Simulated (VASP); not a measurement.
# CaF2 in VASP: single point with PBEsol

Aim: the single point of CaF2 with PBEsol.

Everything below comes from runs of VASP 6.6.1. Logs are shortened: lines on timing, memory, paths and dates and some standing lists are left out, and cuts for length are marked.

### Step 1. The cell of the first run

The cell holds a slab with vacuum, 15 atoms: a = 3.861 Å, b = 3.861 Å, c = 32.185 Å, α = 90.00°, β = 90.00°, γ = 120.00°.

### Step 2. Single point, PBEsol

INCAR reads:

```
SYSTEM = CaF2
ALGO = Normal
DIPOL = 0.5 0.5 0.500
EDIFF = 1E-7
EFIELD = 0.05
ENCUT = 520
GGA = PS
IDIPOL = 3
ISIF = 2
ISMEAR = 0
LASPH = .True.
LCHARG = .False.
LDIPOL = .True.
LREAL = Auto
LWAVE = .False.
NBANDS = 73
NELM = 80
PREC = Accurate
SIGMA = 0.01
```

KPOINTS reads:

```
k-points
0
Gamma
  12 12 1
  0 0 0
```

POSCAR reads:

```
CaF2
1.0
    3.8608030283     -0.0000000029      0.0000000000
   -1.9304015116      3.3435535029      0.0000000000
    0.0000000000      0.0000000000     32.1854961140
F Ca
10 5
Direct
    0.6666666667      0.3333333333      0.2831418984
    0.0000000000      0.0000000000      0.3314110396
    0.3333333333      0.6666666667      0.3792788127
    0.6666666667      0.3333333333      0.4273926413
    0.0000000000      0.0000000000      0.4760851624
    0.3333333333      0.6666666667      0.5239639427
    0.6666666667      0.3333333333      0.5726559039
    0.0000000000      0.0000000000      0.6207587679
    0.3333333333      0.6666666667      0.6686365297
    0.6666666667      0.3333333333      0.7170597124
    0.3333333333      0.6666666667      0.3072506641
    0.0000000000      0.0000000000      0.4033368676
    0.6666666667      0.3333333333      0.4999222790
    0.3333333333      0.6666666667      0.5965074509
    0.0000000000      0.0000000000      0.6925983278
```

Potentials or basis: VASP PAW PBE potentials, release 64 (F, Ca_sv).

Launch:

```
cat potpaw_PBE.64/F/POTCAR potpaw_PBE.64/Ca_sv/POTCAR > POTCAR
mpirun -np 1 vasp_std > vasp.out
```

OUTCAR:

```text
SYSTEM = CaF2
   EDIFF = 1E-7
   ENCUT = 520
   GGA = PS
   ISIF = 2
   ISMEAR = 0
   LASPH = .True.
   LREAL = Auto
   NELM = 80
   PREC = Accurate

 ion  position               nearest neighbor table
   1  0.667  0.333  0.283-  11 2.36  11 2.36  11 2.36
   2  0.000  0.000  0.331-  12 2.31  11 2.36  11 2.36  11 2.36
   3  0.333  0.667  0.379-  11 2.32  12 2.36  12 2.36  12 2.36
   4  0.667  0.333  0.427-  13 2.33  12 2.36  12 2.36  12 2.36
   5  0.000  0.000  0.476-  12 2.34  13 2.36  13 2.36  13 2.36
   6  0.333  0.667  0.524-  14 2.33  13 2.36  13 2.36  13 2.36
   7  0.667  0.333  0.573-  13 2.34  14 2.36  14 2.36  14 2.36
   8  0.000  0.000  0.621-  15 2.31  14 2.36  14 2.36  14 2.36
   9  0.333  0.667  0.669-  14 2.32  15 2.36  15 2.36  15 2.36
  10  0.667  0.333  0.717-  15 2.36  15 2.36  15 2.36
  11  0.333  0.667  0.307-   3 2.32   1 2.36   1 2.36   1 2.36   2 2.36   2 2.36   2 2.36
  12  0.000  0.000  0.403-   2 2.31   5 2.34   4 2.36   4 2.36   4 2.36   3 2.36   3 2.36   3 2.36

  13  0.667  0.333  0.500-   4 2.33   7 2.34   5 2.36   5 2.36   5 2.36   6 2.36   6 2.36   6 2.36

  14  0.333  0.667  0.597-   9 2.32   6 2.33   7 2.36   7 2.36   7 2.36   8 2.36   8 2.36   8 2.36

  15  0.000  0.000  0.693-   8 2.31   9 2.36   9 2.36   9 2.36  10 2.36  10 2.36  10 2.36

  LATTYP: Found a hexagonal cell.
 ALAT       =     3.8608030283
 C/A-ratio  =     8.3364771210

  Lattice vectors:

 A1 = (   3.8608030283,  -0.0000000029,   0.0000000000)
 A2 = (  -1.9304015116,   3.3435535029,   0.0000000000)
 A3 = (   0.0000000000,   0.0000000000,  32.1854961140)

Analysis of symmetry for initial positions (statically):
=====================================================================
 Subroutine PRICEL returns:
 Original cell was already a primitive cell.

 Routine SETGRP: Setting up the symmetry group for a
 hexagonal supercell.

 Subroutine GETGRP returns: Found  6 space group operations
 (whereof  6 operations were pure point group operations)
 out of a pool of 24 trial point group operations.

The static configuration has the point symmetry C_3v.

Analysis of symmetry for dynamics (positions and initial velocities):
=====================================================================
 An external electric field (EFIELD) may reduce the allowed symmetry operations
 Subroutine PRICEL returns:
 Original cell was already a primitive cell.

 Routine SETGRP: Setting up the symmetry group for a
 hexagonal supercell.

 Subroutine GETGRP returns: Found  6 space group operations
 (whereof  6 operations were pure point group operations)
 out of a pool of 24 trial point group operations.

The dynamic configuration has the point symmetry C_3v.

 Subroutine INISYM returns: Found  6 space group operations
 (whereof  6 operations are pure point group operations),
 and found     1 'primitive' translations

----------------------------------------------------------------------------------------

                                     Primitive cell

  volume of cell :     415.4762

  direct lattice vectors                    reciprocal lattice vectors
     3.860803028 -0.000000003  0.000000000     0.259013473  0.149541498  0.000000000
    -1.930401512  3.343553503  0.000000000     0.000000000  0.299082996  0.000000000
     0.000000000  0.000000000 32.185496114     0.000000000  0.000000000  0.031069895

  length of vectors
     3.860803028  3.860803028 32.185496114     0.299082996  0.299082996  0.031069895

  position of ions in fractional coordinates (direct lattice)
     0.666666667  0.333333333  0.283141898
     0.000000000  0.000000000  0.331411040
     0.333333333  0.666666667  0.379278813
     0.666666667  0.333333333  0.427392641
     0.000000000  0.000000000  0.476085162
     0.333333333  0.666666667  0.523963943
     0.666666667  0.333333333  0.572655904
     0.000000000  0.000000000  0.620758768
     0.333333333  0.666666667  0.668636530
     0.666666667  0.333333333  0.717059712
     0.333333333  0.666666667  0.307250664
     0.000000000  0.000000000  0.403336868
     0.666666667  0.333333333  0.499922279
     0.333333333  0.666666667  0.596507451
     0.000000000  0.000000000  0.692598328

  ion indices of the primitive-cell ions
   primitive index   ion index
                 1           1
                 2           2
                 3           3
                 4           4
                 5           5
                 6           6
                 7           7
                 8           8
                 9           9
                10          10
                11          11
                12          12
                13          13
                14          14
                15          15

----------------------------------------------------------------------------------------

 KPOINTS: k-points

Automatic generation of k-mesh.
 Grid dimensions read from file:
 generate k-points for:   12   12    1

 Generating k-lattice:

  Cartesian coordinates                     Fractional coordinates (reciprocal lattice)
     0.021584456  0.012461792  0.000000000     0.083333333 -0.000000000  0.000000000
     0.000000000  0.024923583  0.000000000     0.000000000  0.083333333  0.000000000
     0.000000000  0.000000000  0.031069895     0.000000000  0.000000000  1.000000000

  Length of vectors
     0.024923583  0.024923583  0.031069895

  Shift w.r.t. Gamma in fractional coordinates (k-lattice)
     0.000000000  0.000000000  0.000000000

 Subroutine IBZKPT returns following result:
 ===========================================

 Found     19 irreducible k-points:

 Following reciprocal coordinates:
            Coordinates               Weight
  0.000000  0.000000  0.000000      1.000000
  0.083333  0.000000  0.000000      6.000000
  0.166667  0.000000  0.000000      6.000000
  0.250000  0.000000  0.000000      6.000000
  0.333333  0.000000  0.000000      6.000000
  0.416667  0.000000  0.000000      6.000000
[... 11 lines left out ...]
  0.333333  0.250000  0.000000     12.000000
  0.333333  0.333333  0.000000      2.000000
   k-points           NKPTS =     19   k-points in BZ     NKDIM =     19   number of bands    NBANDS=     73
   number of dos      NEDOS =    301   number of ions     NIONS =     15
   total plane-waves  NPLWV = 216000
   dimension x,y,z NGX =    30 NGY =   30 NGZ =  240
   dimension x,y,z NGXF=    60 NGYF=   60 NGZF=  480
   ions per type =              10   5
   NGX,Y,Z   is equivalent  to a cutoff of  12.92, 12.92, 12.40 a.u.
   NGXF,Y,Z  is equivalent  to a cutoff of  25.84, 25.84, 24.79 a.u.
 SYSTEM =  CaF2
   PREC   = accura    normal or accurate (medium, high low for compatibility)
   ISTART =      0    job   : 0-new  1-cont  2-samecut
   ICHARG =      2    charge: 1-file 2-atom 10-const
   ISPIN  =      1    spin polarized calculation?
   LNONCOLLINEAR =      F non collinear calculations
   LSORBIT =      F    spin-orbit coupling
   LASPH  =      T    aspherical Exc in radial PAW
   ENCUT  =  520.0 eV  38.22 Ry    6.18 a.u.   7.18  7.18 59.84*2*pi/ulx,y,z
   NELM   =     80;   NELMIN=  2; NELMDL= -5     # of ELM steps
   EDIFF  = 0.1E-06   stopping-criterion for ELM
   LREAL  =      T    real-space projection
   EDIFFG = 0.1E-05   stopping-criterion for IOM
   NSW    =      0    number of steps for IOM
   IBRION =     -1    ionic relax: 0-MD 1-quasi-New 2-CG
   NFREE  =      0    steps in history (QN), initial steepest desc. (CG)
   ISIF   =      2    stress and relaxation
   ISYM   =      2    0-nonsym 1-usesym 2-fastsym
   POTIM  = 0.5000    time-step for ionic-motion
   TEBEG  =    0.0;   TEEND  =   0.0 temperature during run
   PSTRESS=    0.0 pullay stress
   NELECT =     120.0000    total number of electrons
   NUPDOWN=      -1.0000    fix difference up-down
   EMIN   =  10.00;   EMAX   =-10.00  energy-range for DOS
   EFERMI =   0.00;   METHOD = LEGACY
   ISMEAR =     0;   SIGMA  =   0.01  broadening in eV -4-tet -1-fermi 0-gaus
   EFERMI_NEDOS =   21; number of points for ismear=-14 and -15
   IALGO  =     38    algorithm
   IMIX   =      4    mixing-type and parameters
     AMIX     =   0.40;   BMIX     =  1.00
     AMIX_MAG =   1.60;   BMIX_MAG =  1.00
  volume/ion in A,a.u.               =      27.70       186.92
  Fermi-wavevector in a.u.,A,eV,Ry     =   1.082148  2.044963 15.933016  1.171044
  Thomas-Fermi vector in A             =   2.218182
   LORBIT       =      0    0 simple, 1 ext, 2 COOP (PROOUT), +10 PAW based schemes
   GGA     = PS    functional components
   LHFCALC =     F    Hartree Fock is set to
   AEXX    =    0.0000 exact exchange contribution
   IVDW    =     0    specifies the selected vdW correction
   LEPSILON=     F    determine dielectric tensor
   LRPA    =     F    only Hartree local field effects (RPA)
 non-spin polarized calculation
 Gauss-broadening in eV      SIGMA  =   0.01
  energy-cutoff  :      520.00
  volume of cell :      415.48
 maximum number of plane-waves:     11265
 NGX is ok and might be reduce to    30
   NGX = 15   NGY = 15   NGZ =119

 number of electron     119.9999883 magnetization

 dipolmoment           0.000000      0.000000      0.050673 electrons x Angstroem

 Free energy of the ion-electron system (eV)
  ---------------------------------------------------
  ext. energy  EPLUGINS =         0.00000000
  ---------------------------------------------------
  free energy    TOTEN  =       -88.80418839 eV

  energy without entropy =      -88.80418839  energy(sigma->0) =      -88.80418839

 E-fermi :  -4.4030     XC(G=0):  -5.1464

 val. band max:       -4.5588533695   @ k =   0.5000   0.0000   0.0000
 cond. band min:       2.1542241833   @ k =   0.0000   0.0000   0.0000
 fundamental gap:      6.7130775528
 Fermi energy:        -4.4030091301

 k-point     1 :       0.0000    0.0000    0.0000
  band No.  band energies     occupation
      1     -40.6300      2.00000
      2     -40.5575      2.00000
      3     -40.4375      2.00000
      4     -40.4181      2.00000
      5     -40.3856      2.00000
      6     -24.7116      2.00000
[... 64 lines left out ...]
     71       4.4961      0.00000
     72       4.5448      0.00000

 k-point     2 :       0.0833    0.0000    0.0000
  band No.  band energies     occupation
      1     -40.6285      2.00000
      2     -40.5559      2.00000
      3     -40.4356      2.00000
      4     -40.4167      2.00000
      5     -40.3842      2.00000
      6     -24.7092      2.00000
[... 64 lines left out ...]
     71       4.5066      0.00000
     72       4.5100      0.00000

 k-point     3 :       0.1667    0.0000    0.0000
  band No.  band energies     occupation
      1     -40.6243      2.00000
      2     -40.5517      2.00000
      3     -40.4302      2.00000
      4     -40.4129      2.00000
      5     -40.3803      2.00000
      6     -24.7248      2.00000
[... 1189 lines left out ...]
     71       5.0254      0.00000
     72       5.1163      0.00000

 k-point    19 :       0.3333    0.3333    0.0000
  band No.  band energies     occupation
      1     -40.6040      2.00000
      2     -40.5314      2.00000
      3     -40.4021      2.00000
      4     -40.3971      2.00000
      5     -40.3619      2.00000
      6     -24.5948      2.00000
[... 64 lines left out ...]
     71       5.0105      0.00000
     72       5.0317      0.00000
 [bands above 72 left out]

------------------------ aborting loop because EDIFF is reached ----------------------------------------

 vacuum level on the upper side and lower side of the slab       (xc-potential included)        -0.562         0.323

  FORCE on cell =-STRESS in cart. coord.  units (eV):
  Direction    XX          YY          ZZ          XY          YZ          ZX
  --------------------------------------------------------------------------------------
  -------------------------------------------------------------------------------------
  Total       -3.5774004     -3.5774004      0.2573565     -0.0000000      0.0000000     -0.0000000
  in kB      -13.7953273    -13.7953273      0.9924292     -0.0000000      0.0000000     -0.0000000
  external PRESSURE =      -8.8660751 kB  Pullay stress =       0.0000000 kB

 VOLUME and BASIS-vectors are now :
 -----------------------------------------------------------------------------
  energy-cutoff  :      520.00
  volume of cell :      415.48
      direct lattice vectors                 reciprocal lattice vectors
     3.860803028 -0.000000003  0.000000000     0.259013473  0.149541498  0.000000000
    -1.930401512  3.343553503  0.000000000     0.000000000  0.299082996  0.000000000
     0.000000000  0.000000000 32.185496114     0.000000000  0.000000000  0.031069895

 POSITION                                       TOTAL-FORCE (eV/Angst)
 -----------------------------------------------------------------------------------
      1.93040      1.11452      9.11306        -0.000000      0.000000     -0.019927
      0.00000      0.00000     10.66663        -0.000000     -0.000000     -0.008601
      0.00000      2.22904     12.20728        -0.000000     -0.000000      0.008240
      1.93040      1.11452     13.75584         0.000000      0.000000     -0.008515
      0.00000      0.00000     15.32304         0.000000     -0.000000      0.002715
      0.00000      2.22904     16.86404        -0.000000     -0.000000     -0.003478
      1.93040      1.11452     18.43121        -0.000000      0.000000      0.008534
      0.00000      0.00000     19.97943         0.000000     -0.000000     -0.008606
      0.00000      2.22904     21.52040         0.000000     -0.000000      0.003718
      1.93040      1.11452     23.07892         0.000000     -0.000000      0.024965
      0.00000      2.22904      9.88902        -0.000000     -0.000000     -0.036817
      0.00000      0.00000     12.98160        -0.000000     -0.000000      0.001169
      1.93040      1.11452     16.09025         0.000000      0.000000     -0.000163
      0.00000      2.22904     19.19889        -0.000000     -0.000000     -0.001534
      0.00000      0.00000     22.29162        -0.000000     -0.000000      0.038300
 -----------------------------------------------------------------------------------
    total drift:                               -0.000000      0.000000      0.007453

  FREE ENERGIE OF THE ION-ELECTRON SYSTEM (eV)
  ---------------------------------------------------
  free  energy   TOTEN  =       -88.8041883948 eV

  energy  without entropy=      -88.8041883948  energy(sigma->0) =      -88.80418839

 vacuum level on the upper side and lower side of the slab         2.889         3.763
```

It took 30 min on 1 thread of Intel Xeon Platinum 8259CL at 2.50GHz (Skylake/Cascade Lake), shared host; peak memory 0.69 GiB.

What came out:

```yaml
Free_energy: -88.8042 eV
Largest_force: 0.038 eV/Å
Band_gap_on_the_k_mesh: 6.71 eV (least direct gap 6.92 eV)
```

Forces on the atoms (eV/Å):
```
F    0.000  0.000 -0.020
F    0.000  0.000 -0.009
F    0.000  0.000  0.008
F    0.000  0.000 -0.009
F    0.000  0.000  0.003
F    0.000  0.000 -0.003
F    0.000  0.000  0.009
F    0.000  0.000 -0.009
F    0.000  0.000  0.004
F    0.000  0.000  0.025
Ca   0.000  0.000 -0.037
Ca   0.000  0.000  0.001
Ca   0.000  0.000  0.000
Ca   0.000  0.000 -0.002
Ca   0.000  0.000  0.038
```

Caveat: the PAW data sets were made with another functional, which shifts forces and pressure a little.
